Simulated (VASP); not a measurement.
These are PBEsol GGA, VASP's PBE PAW potentials (set 64) (plane waves; VASP) values and carry that method's errors.

VASP input:

**KPOINTS**
```
Automatic mesh
0
Gamma
15 15 15
0 0 0
```

**POSCAR**
```
Rb
1.0
 -1.6658630980   1.6658630980   1.6658630980
  1.6658630980  -1.6658630980   1.6658630980
  1.6658630980   1.6658630980  -1.6658630980
Rb
1
Cart
  1.6658630980  -1.6658630980   1.6658630980
```

### INCAR
```
# general
SYSTEM  = Rb
PREC    = Accurate
ENCUT   = 500
LREAL   = .FALSE.
LASPH   = .TRUE.   # aspherical one-centre terms

# electronic loop
EDIFF   = 1E-6   # SCF stop (eV)
NELM    = 100
ALGO    = Normal
LMAXMIX = 4

# smearing
ISMEAR  = 1
SIGMA   = 0.1   # width (eV)

# functional
GGA     = PS   # PBEsol

# ions
IBRION  = 2
NSW     = 40   # most ionic steps
ISIF    = 3   # ions, shape and volume
EDIFFG  = -0.02
PSTRESS = 450

# output
LWAVE   = .FALSE.
LCHARG  = .FALSE.
```

POTCAR, in this order: Rb_sv (PBE.64 set). Program: vasp_std.

Problem. What does the run give for the energy per atom (σ→0, without the pV term) and the band gap (on the k-mesh)?

Solution. 
The energy per atom (σ→0) comes out as 2.260 eV/atom, and the band gap (on the k-mesh) comes out as none (metal, semimetal or under 0.01 eV). F and E0 in the last line of OSZICAR are higher because they include the pV term.

OSZICAR:
```
...
DAV:   5     0.216209853140E+01   -0.20365E-04   -0.20364E-04  2320   0.423E-02    0.864E+00
DAV:   6     0.224292292016E+01    0.80824E-01   -0.11934E-01  2504   0.242E+00    0.494E+00
DAV:   7     0.225972590527E+01    0.16803E-01   -0.11003E-01  2808   0.227E+00    0.751E-01
DAV:   8     0.225984921635E+01    0.12331E-03   -0.51461E-03  2080   0.691E-01    0.627E-02
DAV:   9     0.225989489958E+01    0.45683E-04   -0.20924E-04  2344   0.136E-01    0.276E-02
DAV:  10     0.225989384280E+01   -0.10568E-05   -0.35983E-06  2776   0.229E-02    0.102E-02
DAV:  11     0.225989338651E+01   -0.45629E-06   -0.45446E-07  1304   0.741E-03
   1 F= 0.74536291E+01 E0= 0.74540616E+01  d E =0.745363E+01
```

The compound is Rb in the bcc structure. It was relaxed first under an external pressure of 45 GPa. Real rubidium has left bcc for other phases at this pressure; here symmetry holds the one-atom cell in bcc.
